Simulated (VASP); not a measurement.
VASP runs on LiIrF₆ (space group R-3) share one base input (PBEsol GGA, plane waves, VASP's PBE PAW potentials (set 64)) and change the settings named in each case.

### POSCAR
```
LiIrF6
1
    2.5307400000     1.4611230000     4.5420000000
   -2.5307400000     1.4611230000     4.5420000000
    0.0000000000    -2.9222470000     4.5420000000
Li Ir F
1 1 6
Direct
  0.5000000000   0.5000000000   0.5000000000
  0.0000000000   0.0000000000   0.0000000000
  0.2380000000   0.8857000000   0.6372000000
  0.6372000000   0.2380000000   0.8857000000
  0.8857000000   0.6372000000   0.2380000000
  0.7620000000   0.1143000000   0.3628000000
  0.3628000000   0.7620000000   0.1143000000
  0.1143000000   0.3628000000   0.7620000000
```

**KPOINTS**
```
Automatic mesh
0
Gamma
6 6 6
0 0 0
```

### INCAR
```
# general
SYSTEM  = LiIrF6
PREC    = Accurate
ENCUT   = 400   # plane-wave cut-off (eV)
LREAL   = .False.   # projection in real space or not
LASPH   = .True.   # aspherical one-centre terms

# electronic loop
EDIFF   = 1E-6   # SCF stop (eV)
NELM    = 100   # most electronic steps
ALGO    = Normal
LMAXMIX = 6   # l cut-off of mixed one-centre charges

# smearing
ISMEAR  = -1   # Fermi-Dirac
SIGMA   = 0.1

# functional
GGA     = PS   # PBEsol

# ions
ISIF    = 2

# output
LWAVE   = .False.
LCHARG  = .False.
```

POTCAR, in this order: Li_sv Ir F (PBE.64 set). Program: vasp_std.

```tsv
change	E(σ→0) (eV/atom)	pressure (GPa)	largest force (eV/Å)	−TS (eV)
base run	-4.7814	-7.07	0.802	-0.3293
GGA removed, POTCAR Li_sv Ir F (LDA.64 set)	-5.1243	?	?	?
GGA_COMPAT = .FALSE., LNONCOLLINEAR = .TRUE., LSORBIT = .TRUE., MAGMOM = 0.0 0.0 0.0 0.0 0.0 0.0 0.0 0.0 0.0 0.0 0.0 0.0 0.0 0.0 0.0 0.0 0.0 0.0 0.0 0.0 0.0 0.0 0.0 0.0, program vasp_ncl	-4.9032	-6.77	0.810	-0.0996
KPOINTS 7×7×7 Γ-centred mesh	-4.7816	-7.06	0.802	-0.3293
```

Fill in the missing entries.

- GGA removed, POTCAR Li_sv Ir F (LDA.64 set), pressure (GPa): -11.23
- GGA removed, POTCAR Li_sv Ir F (LDA.64 set), largest force (eV/Å): 0.591
- GGA removed, POTCAR Li_sv Ir F (LDA.64 set), −TS (eV): -0.3265

The runs without spin-orbit coupling are not spin-polarised, and the one with it starts from zero moments. Ir⁵⁺ (5d⁴) has a partly filled t2g shell, so a magnetic state may lie lower without spin-orbit coupling; none was tried. The large −TS of the base run comes from these partly filled levels at the Fermi energy.

Energies of different potentials or functionals have different zeros.  Unless said otherwise, spin-orbit coupling is left out, though it shifts the bands of the heavy elements here. At 400 eV the pressure can carry a Pulay error.

Left out are runs that ran out of time, are held back, or changed the cell or the kind of run, fixed moments of cells without a moment, rows past the twelfth, gaps on odd meshes, pressures of charged cells and columns that move by less than the noise.

The structure comes from a measured LiIrF6 entry of the Crystallography Open Database, whose conditions weren't checked. The cell was not relaxed at this level, forces remain on its atoms.
